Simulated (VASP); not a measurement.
```
CELL_PARAMETERS angstrom
      1.48335    -2.56924     0.00000
      1.48335     2.56924     0.00000
      0.00000     0.00000     4.70981
ATOMIC_POSITIONS crystal
  Ti 0.33333 0.66667 0.25000
  Ti 0.66667 0.33333 0.75000
```

Calculation: vdW-DF2, VASP's PBE PAW potentials (set 64) (plane waves; VASP). Numerical set-up: 520 eV cut-off, 16×16×9 Γ-centred mesh, tetrahedra with Blöchl corrections, potentials Ti_sv.

Problem. Tabulate the total density of states up to the Fermi level (states/eV per cell) against energy (eV; zero at the valence-band maximum or, without a gap, the Fermi level).

Solution. 
```
E (eV) | DOS (states/eV)
    -9.93 |  0.00
    -9.73 |  0.00
    -9.63 |  0.00
    -9.43 |  0.00
    -9.23 |  0.00
    -9.13 |  0.00
    -8.93 |  0.00
    -8.73 |  0.00
    -8.63 |  0.00
    -8.43 |  0.00
    -8.22 |  0.00
    -8.02 |  0.00
    -7.92 |  0.00
    -7.72 |  0.00
    -7.52 |  0.00
    -7.42 |  0.00
    -7.22 |  0.00
    -7.02 |  0.00
    -6.92 |  0.00
    -6.72 |  0.00
    -6.52 |  0.00
    -6.42 |  0.00
    -6.22 |  0.00
    -6.02 |  0.00
    -5.92 |  0.03
    -5.71 |  0.09
    -5.51 | # 0.13
    -5.41 | # 0.14
    -5.21 | # 0.18
    -5.01 | # 0.20
    -4.81 | # 0.23
    -4.71 | # 0.25
    -4.51 | ## 0.29
    -4.31 | ## 0.33
    -4.21 | ## 0.34
    -4.01 | ## 0.36
    -3.81 | ## 0.41
    -3.71 | ## 0.44
    -3.50 | ### 0.50
    -3.30 | ### 0.57
    -3.20 | ### 0.62
    -3.00 | #### 0.74
    -2.80 | ##### 0.94
    -2.70 | ###### 1.13
    -2.50 | ########## 1.85
    -2.30 | ########### 1.96
    -2.20 | ########### 1.97
    -2.00 | ############# 2.42
    -1.80 | ############## 2.61
    -1.70 | ################ 3.02
    -1.50 | ############### 2.69
    -1.29 | ############ 2.22
    -1.09 | ############### 2.70
    -0.99 | ################ 2.99
    -0.79 | ###################### 4.08
    -0.59 | ###################### 4.09
    -0.49 | ################ 3.05
    -0.29 | ######## 1.50
    -0.09 | ######### 1.75
     0.01 | ############ 2.21
```
Within 2 eV below the Fermi level the largest weight inside VASP's projection spheres is Ti d.

The compound is Ti in the hcp structure. It was relaxed first.
